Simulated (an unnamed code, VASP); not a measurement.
# Cross-check of AlN between VASP and the unnamed code

Wanted: the spread between two codes on one cell, functional and k mesh. The cell is generated by rule, not measured, and may not be a known phase. The structure shown is the end of the unnamed-code relaxation below.

Calculated with the unnamed code; plane waves, with VASP 6.6.1 beside it; r2SCAN.

The structure was built from a prototype and need not be the compound's stable phase.

## 1. The structure

It takes space group I-4m2 (No. 119, tetragonal). Conventional cell: a = 3.217 Å, b = 3.217 Å, c = 4.160 Å, α = 90.00°, β = 90.00°, γ = 90.00°. Nearest to Al lie 4 N at 1.92 Å. Nearest to N lie 4 Al at 1.92 Å. Farther neighbours and most contacts between anions are not listed.

## 2. The unnamed code: relaxation, r2SCAN

The unnamed code runs on its default PAW (the set named soft_2) files.

This run makes the geometry at which the two programs are then compared.

Input file input.yaml:

```yaml
crystal:
  lattice:
    - [3.217, 0.0, 0.0]
    - [0.0, 3.217, 0.0]
    - [0.0, 0.0, 4.2953324789]
  atoms:
    - { symbol: Al, position: [0.0, 0.0, 0.0] }
    - { symbol: "N", position: [0.5, 0.0, 0.25] }
    - { symbol: Al, position: [0.5, 0.5, 0.5] }
    - { symbol: "N", position: [0.0, 0.5, 0.75] }
kpoints:
  mp_grid: { grid: [8, 8, 6] }
scf:
  occupations: { method: fixed }
  max_iter: 120
hamiltonian:
  xc: r2scan
output: {}
relax:
  f_tol: 0.01
  max_steps: 40
  cell: { fix: [a, b, angles] }
```

Command:

```
$ dft run input.yaml --threads 4 --pin off --max-ram 10240MiB --backend cpu --events-out ev --progress --plain --runs-dir out
```

Numbers of over 12 decimals in the logs are rounded to 6 here.

Output:

```text
Engine: dft, x86_64-unknown-linux-gnu
Pseudopotentials: kind: paw
Pseudopotential: Al, paw, valence charge 3, recommended cutoff 500 eV (meta_gga), Al.paw
Pseudopotential: N, paw, valence charge 5, recommended cutoff 500 eV (meta_gga), N.paw
Functional definition: r2SCAN
  parameter k0 = 0.174
  parameter k1 = 0.065
  parameter a1 = 4.9479
  exchange = r2scan_x(k0 = k0, k1 = k1, a1 = a1)
  correlation = r2scan_c
Crystal: 4 atoms, lattice volume = 44.453 Å³
Basis set: ecut = 500 eV, 1139 PW (Γ), exchange–correlation on 96×96×128 points (64 copies of the dense FFT grid, shifted against one another)
Bands: 12, of which v1, the nominal top of the filled ones, is band 8 counted from 1 (7 counted from 0)
Symmetry: 16 space group operations
Space group: I-4m2 (ITA 119), of the structure as read, at distance tolerance 3.5e-5 Å
k-points: 60 of 384 (time reversal used)
Non-local potential: Al, projectors of the file, l = 0: 2, l = 1: 2, l = 2: 1
Non-local potential: N, projectors of the file, l = 0: 2, l = 1: 2, l = 2: 1
PAW form: soft (Blöchl's): semilocal exchange-correlation on the pseudo side does not see the compensation charge
PAW frozen core: Al, regenerated for the run's functional (the file was generated under x = pbe(κ = 0.804, μ = 0.219515), c = pbe(β = 0.066725))
PAW frozen core: N, regenerated for the run's functional (the file was generated under x = pbe(κ = 0.804, μ = 0.219515), c = pbe(β = 0.066725))
PAW one-centre angular grid: Al, 302 points (default); XC on 160 Gauss nodes
PAW one-centre angular grid: N, 302 points (default); XC on 160 Gauss nodes
Initial density: superposition of atomic densities (neutral atoms: chi_scale 0, normalization atom), corrected by the library's trained network
Initial wavefunctions: pseudopotential atomic-orbital guess
Functional: x = r2scan, c = r2scan; τ floored in thin density (d = 2e-4 eV/Å³)
SCF iter   1: F=—  HF=-1856.600477 eV  |F-HF|=—  |Δ(HF+E_count)|=         —  Δρ=6.80e-3  dr2=2.26e-2  dr2_τ=2.61e-1  ethr=1.77e-3  ⟨swp⟩=5.1  Hψ=4007  notcnv=0  defer=110
preconditioner: auto → none  [insulator: Δε(μ)=3.650 eV  Ē_g=13.707 eV  n_scr=6 (ndim 8)  ℏωp=22.3 eV  f_vac=0.000  ε∞_Penn≈3.6]
SCF iter   2: F=—  HF=-1856.727371 eV  |F-HF|=—  |Δ(HF+E_count)|=   1.27e-1  Δρ=4.55e-3  dr2=4.03e-3  dr2_τ=4.48e-4  ethr=1.41e-4  ⟨swp⟩=2.8  Hψ=1873  notcnv=0  defer=120
SCF iter   3: F=—  HF=-1856.726904 eV  |F-HF|=—  |Δ(HF+E_count)|=   4.67e-4  Δρ=1.10e-3  dr2=4.19e-4  dr2_τ=9.00e-5  ethr=2.52e-5  ⟨swp⟩=2.0  Hψ=858  notcnv=0  defer=120
SCF iter   4: F=—  HF=-1856.726833 eV  |F-HF|=—  |Δ(HF+E_count)|=   7.01e-5  Δρ=2.70e-4  dr2=3.79e-5  dr2_τ=1.97e-6  ethr=2.62e-6  ⟨swp⟩=2.1  Hψ=1231  notcnv=0  defer=120
SCF iter   5: F=—  HF=-1856.726824 eV  |F-HF|=—  |Δ(HF+E_count)|=   9.86e-6  Δρ=3.30e-5  dr2=4.71e-7  dr2_τ=7.92e-8  ethr=2.37e-7  ⟨swp⟩=2.1  Hψ=1103  notcnv=0  defer=5
SCF iter   6: F=-1856.726824 eV  HF=-1856.726824 eV  |F-HF|=1.84e-8  |Δ(HF+E_count)|=   1.89e-7  Δρ=1.18e-5  dr2=7.14e-8  dr2_τ=1.59e-9  ethr=6.25e-10  ⟨swp⟩=4.0  Hψ=2382  notcnv=0
SCF 1 converged in 6 iterations: F = -1856.726824 eV  dr2 = 7.14e-8
  greatest PAW one-centre occupation: 0.790 electrons in one spin orbital (limit 2), on the N atom at site 3 (counted from 0), in its partial waves of l = 0
relax step   1: F+E_penalty+E_count = -1856.72682376 eV  Δ(F+E_penalty+E_count) = +0.000e0 eV  max|allowed force component| = 1.939e-16 eV/Å  Δτ_max = 0.0000 Å  P = -12.037 GPa  Ω = 44.453 Å³  fix = [a, b, alpha, beta, gamma]  reactions: a -14.509, b -14.509 GPa  (6 SCF iters, dr2 threshold 1.00e-7 eV, accepted)
[...]
relax step   2: F+E_penalty+E_count = -1856.75183452 eV  Δ(F+E_penalty+E_count) = -2.501e-2 eV  max|allowed force component| = 1.227e-16 eV/Å  Δτ_max = 0.0000 Å  P = -9.255 GPa  Ω = 43.679 Å³  energy of the carried Pulay correction = +1.679e-4 eV  fix = [a, b, alpha, beta, gamma]  reactions: a -12.291, b -12.291 GPa  (5 SCF iters, dr2 threshold 4.00e-7 eV, accepted)
[...]
relax step   3: F+E_penalty+E_count = -1856.75821241 eV  Δ(F+E_penalty+E_count) = -6.378e-3 eV  max|allowed force component| = 5.248e-17 eV/Å  Δτ_max = 0.0000 Å  P = -6.843 GPa  Ω = 43.048 Å³  energy of the carried Pulay correction = +3.068e-4 eV  fix = [a, b, alpha, beta, gamma]  reactions: a -10.272, b -10.272 GPa  (5 SCF iters, dr2 threshold 4.00e-7 eV, accepted)
[...]
relax step   4: F+E_penalty+E_count = -1856.75788191 eV  Δ(F+E_penalty+E_count) = +3.305e-4 eV  max|allowed force component| = 4.987e-17 eV/Å  Δτ_max = 0.0000 Å  P = -6.837 GPa  Ω = 43.048 Å³  fix = [a, b, alpha, beta, gamma]  reactions: a -10.266, b -10.266 GPa  stress off target by 2.29e-2 GPa on what of the cell is left free  SCF on the basis re-selected at this cell (its energy is not comparable with the rows above)  (5 SCF iters)
basis re-selected at this cell: Δ(F+E_penalty+E_count) = +3.305e-4 eV, ΔP = +0.006 GPa vs the last step (what re-selecting the basis moved, of the pressure what is left beyond the Pulay correction that the steps carried, after the strain that the cell walked since its last selection, with what the two solves' SCF thresholds leave and, on support functions, any second-order correction that the steps lacked; it is no m [...]
SCF converged after 5 iterations
Free energy (F): -1856.757882 eV
Harris-Foulkes:  -1856.757882 eV  (|F-HF|=1.73e-11)
Internal energy: -1856.757882 eV  (E = F + TS)
E sigma→0 (E₀):  -1856.757882 eV
Fermi energy:    6.619240 eV
--- Per-component energies (eV) ---
  E_band       = 18.981965
  E_kinetic    = 317.833287
  E_local      = -451.448612  (includes V_loc(G=0)·N_el)
  E_nonlocal   = 107.922801
  E_hartree    = 157.692538
  E_xc         = -196.716180
  E_vxc        = -237.001436  (∫ρ·V_xc dr)
  E_paw        = -1204.420573  (= ΣΔE_a)
  E_vpaw       = -46.477775  (= ΣTr[D̂ρ^β])
  E_aug_tail   = 0.000037  (compensation charges beyond the density's cutoff)
  E_vtau       = 12.768587  (kinetic-family band-sum trace: ∫τ·v_τ [+ j·A + Jᵃ·Aᵃ] dr)
  E_ewald      = -587.441836
  E_core_change = -0.179345  (= ΣΔE_core)
  E_smearing   = -0.000000  (= −TS)
  E_closure    = 0.000000  (closes the sum)
  Σ components = -1856.757882   (vs F -1856.757882, Δ=0.00e0)
--- Forces (eV/Å), atoms counted from 1 ---
  atom   1  Al     0.00000000     0.00000000    -0.00000000
  atom   2  N     -0.00000000    -0.00000000    -0.00000000
  atom   3  Al     0.00000000     0.00000000    -0.00000000
  atom   4  N     -0.00000000    -0.00000000    -0.00000000
  max |Σ_I F_I| component: 1.13e-16 eV/Å
--- Stress (GPa, compression-positive) ---
      -10.266309       0.000000      -0.000000
        0.000000     -10.266309      -0.000000
       -0.000000      -0.000000       0.022930
  P = ⅓ Tr σ = -6.8366 GPa (-68.366 kbar)
--- Relaxed structure (3 steps of the walk, 3 accepted, 1 SCFs on fresh bases) ---
  F+E_penalty+E_count = -1856.75788191 eV   max|allowed force component| = 4.987e-17 eV/Å   (the final SCF, on the basis selected at the relaxed cell)
  cell:  # Å, volume = 43.0485 Å³
    - [3.217, 0, 0]
    - [0, 3.217, 0]
    - [0, 0, 4.159637]
  atoms:
    - { symbol: Al, position: [0, 0, 0] }
    - { symbol: N, position: [0.500000, 0, 0.25] }
    - { symbol: Al, position: [0.500000, 0.500000, 0.5] }
    - { symbol: N, position: [0, 0.500000, 0.75] }
```

Run time: 5.4 s. Hardware: 4 threads of Intel Xeon Platinum 8375C at 2.90GHz (Ice Lake), shared host; peak memory 0.52 GiB.

In the SCF lines HF is the Harris–Foulkes energy and dr2 the Hartree energy of the density residual, in eV; the loop may stop once dr2 is under the threshold and the program's other checks hold. Hψ counts applications of the Hamiltonian.

## 3. VASP: single point, r2SCAN

The same cell, functional and mesh now go to VASP, with its own data sets.

Lines of VASP's logs that name or quote its potential files are left out.

Input file INCAR:

```
SYSTEM = AlN
PREC = Accurate
ENCUT = 660
EDIFF = 1E-06
NELM = 120
ISMEAR = 0
SIGMA = 0.01
LREAL = .FALSE.
ALGO = Normal
METAGGA = R2SCAN
LASPH = .TRUE.
NBANDS = 14
LORBIT = 11
LWAVE = .FALSE.
LCHARG = .FALSE.
ISIF = 2
GGA_COMPAT = .FALSE.
EFERMI = MIDGAP
LMIXTAU = .TRUE.
```

Input file POSCAR:

```
AlN
1.0
    3.2170000000      0.0000000000      0.0000000000
    0.0000000000      3.2170000000      0.0000000000
    0.0000000000      0.0000000000      4.1596369389
Al N
2 2
Direct
    0.0000000000      0.0000000000      0.0000000000
    0.5000000000      0.5000000000      0.5000000000
    0.5000000000      0.0000000000      0.2500000000
    0.0000000000      0.5000000000      0.7500000000
```

Input file KPOINTS:

```
Automatic mesh
0
Gamma
8 8 6
0 0 0
```

The projector-augmented-wave data sets are Al and N (PBE family, release 64).

Command:

```
$ mpirun -np 1 vasp_std
```

Output:

```text
[banner, memory and clock lines left out]
running    1 mpi-ranks, on    1 nodes
 distrk:  each k-point on    1 cores,    1 groups
 distr:  one band on    1 cores,    1 groups

 POSCAR found type information on POSCAR AlN
 POSCAR found :  2 types and       4 ions
|                                                                             |
|               ----> ADVICE to this user running VASP <----                  |
|                                                                             |
|     You enforced a specific xc type in the INCAR file but a different       |
|     [... a line on the potential file left out ...]
|     I HOPE YOU KNOW WHAT YOU ARE DOING!                                     |
|                                                                             |

 LDA part: xc-table for (None), standard interpolation
 POSCAR, INCAR and KPOINTS ok, starting setup
 FFT: planning ... GRIDC
 FFT: planning ... GRID_SOFT
 FFT: planning ... GRID
 WAVECAR not read
 entering main loop
       N       E                     dE             d eps       ncg     rms          rms(c)
DAV:   1     0.504540999911E+02    0.50454E+02   -0.85958E+03  1680   0.125E+03
DAV:   2    -0.415892680205E+02   -0.92043E+02   -0.83652E+02  2366   0.256E+02
DAV:   3    -0.467862497679E+02   -0.51970E+01   -0.51720E+01  2322   0.629E+01
DAV:   4    -0.468321145268E+02   -0.45865E-01   -0.45857E-01  1908   0.680E+00
DAV:   5    -0.468327685435E+02   -0.65402E-03   -0.65396E-03  2250   0.808E-01    0.123E+01
DAV:   6    -0.382684250960E+02    0.85643E+01   -0.11440E+01  2130   0.264E+01    0.539E+00
DAV:   7    -0.378852766471E+02    0.38315E+00   -0.10101E+00  1752   0.904E+00    0.306E+00
DAV:   8    -0.396897299263E+02   -0.18045E+01   -0.86154E-01  1860   0.998E+00    0.200E+00
DAV:   9    -0.379706482013E+02    0.17191E+01   -0.75871E-01  1704   0.100E+01    0.631E-01
DAV:  10    -0.382108524258E+02   -0.24020E+00   -0.84635E-02  1866   0.287E+00    0.568E-01
DAV:  11    -0.382073855007E+02    0.34669E-02   -0.30159E-03  2172   0.585E-01    0.524E-01
DAV:  12    -0.382084920984E+02   -0.11066E-02   -0.64988E-04  1782   0.361E-01    0.284E-01
DAV:  13    -0.382382524374E+02   -0.29760E-01   -0.24659E-02  1698   0.154E+00    0.129E-01
DAV:  14    -0.382384087000E+02   -0.15626E-03   -0.38359E-04  2250   0.209E-01    0.170E-01
DAV:  15    -0.382384878028E+02   -0.79103E-04   -0.11599E-05  1890   0.358E-02    0.146E-01
DAV:  16    -0.382383502773E+02    0.13753E-03   -0.52233E-05  1806   0.799E-02    0.416E-02
DAV:  17    -0.382386379033E+02   -0.28763E-03   -0.17261E-04  1698   0.150E-01    0.590E-02
DAV:  18    -0.382386205860E+02    0.17317E-04   -0.67229E-06  1920   0.381E-02    0.509E-02
DAV:  19    -0.382386548556E+02   -0.34270E-04   -0.27762E-05  1698   0.760E-02    0.152E-02
DAV:  20    -0.382386583985E+02   -0.35430E-05   -0.15648E-06  1488   0.165E-02    0.976E-03
DAV:  21    -0.382386583454E+02    0.53120E-07   -0.17967E-07   930   0.419E-03
   1 F= -.38238658E+02 E0= -.38238658E+02  d E =0.000000E+00
```

Hardware: 1 MPI rank of Intel Xeon Platinum 8375C at 2.90GHz (Ice Lake), shared host.

Parts of OUTCAR (step 3):

```text
ion  position               nearest neighbor table
   1  0.000  0.000  0.000-   3 1.92   4 1.92   4 1.92   3 1.92   2 3.08   2 3.08   2 3.08   2 3.08
                             2 3.08   2 3.08   2 3.08   2 3.08
   2  0.500  0.500  0.500-   3 1.92   4 1.92   3 1.92   4 1.92   1 3.08   1 3.08   1 3.08   1 3.08
                             1 3.08   1 3.08   1 3.08   1 3.08
   3  0.500  0.000  0.250-   1 1.92   2 1.92   2 1.92   1 1.92
   4  0.000  0.500  0.750-   1 1.92   2 1.92   1 1.92   2 1.92

  LATTYP: Found a simple tetragonal cell.
 ALAT       =     3.2170000000
 C/A-ratio  =     1.2930173885

 Subroutine GETGRP returns: Found  8 space group operations
 (whereof  8 operations were pure point group operations)

The static configuration has the point symmetry D_2d.

 Found     60 irreducible k-points:

   k-points           NKPTS =     60   k-points in BZ     NKDIM =     60   number of bands    NBANDS=     14

   dimension x,y,z NGX =    28 NGY =   28 NGZ =   36
   dimension x,y,z NGXF=    56 NGYF=   56 NGZF=   72

   ENCUT  =  660.0 eV  48.51 Ry    6.96 a.u.   6.74  6.74  8.71*2*pi/ulx,y,z

   NELECT =      16.0000    total number of electrons

 k-points in reciprocal lattice and weights: Automatic mesh
   0.00000000  0.00000000  0.00000000       0.003
   0.12500000  0.00000000  0.00000000       0.010
   0.25000000  0.00000000  0.00000000       0.010
   0.37500000  0.00000000  0.00000000       0.010
   0.50000000  0.00000000  0.00000000       0.005
   0.12500000  0.12500000  0.00000000       0.010
   0.25000000  0.12500000  0.00000000       0.021
   0.37500000  0.12500000  0.00000000       0.021
   0.50000000  0.12500000  0.00000000       0.010
[...]
0.50000000  0.37500000  0.50000000       0.010
   0.50000000  0.50000000  0.50000000       0.003

 average (electrostatic) potential at core
       1 -75.0041       2 -75.0041       3 -63.1176       4 -63.1176

 E-fermi :   7.3901

 k-point     1 :       0.0000    0.0000    0.0000
  band No.  band energies     occupation
    ...
      4       3.1668      2.00000
      5       3.1668      2.00000
      6       5.3225      2.00000
      7       5.3225      2.00000
      8       5.6419      2.00000
      9       9.1382      0.00000
     10       9.9787      0.00000
     11      13.7201      0.00000
     12      18.5354      0.00000
     13      18.6767      0.00000
    ...

 k-point     2 :       0.1250    0.0000    0.0000
  band No.  band energies     occupation
    ...
      4       2.6480      2.00000
      5       3.2748      2.00000
      6       4.6276      2.00000
      7       5.2926      2.00000
      8       5.4748      2.00000
      9       9.6691      0.00000
     10      10.6436      0.00000
     11      14.2518      0.00000
     12      18.2480      0.00000
     13      18.7364      0.00000
    ...

 k-point     3 :       0.2500    0.0000    0.0000
  band No.  band energies     occupation
    ...
      4       1.8722      2.00000
      5       3.2989      2.00000
      6       3.5801      2.00000
      7       4.9838      2.00000
      8       5.1750      2.00000
      9      10.7724      0.00000
     10      11.9231      0.00000
     11      15.3449      0.00000
     12      17.3152      0.00000
     13      18.4014      0.00000
    ...

  Total       -2.8563841     -2.8563841     -0.0749485      0.0000000      0.0000000      0.0000000
  in kB     -106.3089024   -106.3089024     -2.7894331      0.0000000      0.0000000      0.0000000
  external PRESSURE =     -71.8024126 kB  Pullay stress =       0.0000000 kB

  energy-cutoff  :      660.00
  volume of cell :       43.05
      direct lattice vectors                 reciprocal lattice vectors
     3.217000000  0.000000000  0.000000000     0.310848617  0.000000000  0.000000000
     0.000000000  3.217000000  0.000000000     0.000000000  0.310848617  0.000000000
     0.000000000  0.000000000  4.159636939     0.000000000  0.000000000  0.240405597

 POSITION                                       TOTAL-FORCE (eV/Angst)
 -----------------------------------------------------------------------------------
      0.00000      0.00000      0.00000        -0.000000      0.000000      0.000000
      1.60850      1.60850      2.07982         0.000000      0.000000      0.000000
      1.60850      0.00000      1.03991        -0.000000     -0.000000      0.000000
      0.00000      1.60850      3.11973        -0.000000     -0.000000     -0.000000
 -----------------------------------------------------------------------------------
    total drift:                               -0.000000     -0.000000      0.000000

  FREE ENERGIE OF THE ION-ELECTRON SYSTEM (eV)
  ---------------------------------------------------
  free  energy   TOTEN  =       -38.2386583454 eV

  energy  without entropy=      -38.2386583454  energy(sigma->0) =      -38.23865835

 total charge
# of ion       s       p       d       tot
------------------------------------------
    1        0.362   0.433   0.000   0.795
    2        0.362   0.433   0.000   0.795
    3        1.225   2.632   0.000   3.858
    4        1.225   2.632   0.000   3.858
--------------------------------------------------
tot          3.175   6.131   0.000   9.306

[... 3 further parts left out ...]
```

The run ends at a pressure of -7.18 GPa.

## 4. Differences

Known differences besides the potentials themselves: VASP keeps PBE cores, the unnamed code makes them for the functional; fixed occupations in the unnamed code, narrow Gaussian smearing in VASP; the cutoff is 500 eV in the unnamed code and 660 eV in VASP; the unnamed code's pressure holds a Pulay correction, VASP's none. Total energies have different zeros and are not compared.

Both answers:

```tsv
quantity	unnamed code	VASP	difference
pressure (GPa)	-6.84	-7.18	+0.34
gap on the k mesh (eV)	3.503	3.496	+0.007
```

A gap on the mesh is an upper bound, since the band edges may lie between its points.

## 5. Outcome

* difference in gap on the k mesh (single point, r2SCAN): 0.0071 eV

In words: The difference in gap on the k mesh is 0.0071 eV (single point, r2SCAN), within the 0.08 eV picked in this series as the mark of a large difference. How closely two codes agree says nothing of how well the functional describes the real material.

[Lines on the potential files, build, host, timing and source positions are cut from VASP's logs without a mark.]

[Logs are printed without paths, hosts, clocks, repeated set-up lines and the standing remarks that a program may print on its own settings, such as how far it seeks lower states.]

[Hosts, paths, dates, database ids (printed as entryN), source tags and the programs' standing remarks are cut or masked in the printed files.]

[VASP runs that did not converge can be left out without a line of their own.]
